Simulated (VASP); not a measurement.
Data:

```
AlCo
1.0
    2.86000     0.00000     0.00000
    0.00000     2.86000     0.00000
    0.00000     0.00000     2.86000
Al Co
1 1
Direct
  0.54196   0.51748   0.50000
  0.00000   0.00000   0.00000
```

Computed with PBE GGA, VASP's PBE PAW potentials (set 64) (plane waves; VASP). Settings: 400 eV cut-off, 10×10×10 Γ-centred mesh, first-order Methfessel-Paxton smearing of 0.10 eV, potentials Al Co.

Question: The ions are relaxed. What does this cell relax into?

Answer: 
```
AlCo
1.0
    2.86000     0.00000     0.00000
    0.00000     2.86000     0.00000
    0.00000     0.00000     2.86000
Al Co
1 1
Direct
  0.52116   0.50882   0.50000
  0.02080   0.00867   0.00000
```
Space group Pm-3m (221), at a tolerance of 0.03 Å.

Question: How much energy does the relaxation gain?

Answer: The energy (σ→0) changes by -30.0 meV/atom, in 7 ionic steps.

The compound is CoAl in the CsCl type structure. In the starting cell atoms are displaced from their ideal sites. This run relaxes the ions in a fixed cell. Symmetry was kept, so distortions that lower it aren't found. The run is not spin-polarised, so no magnetic state was tried.
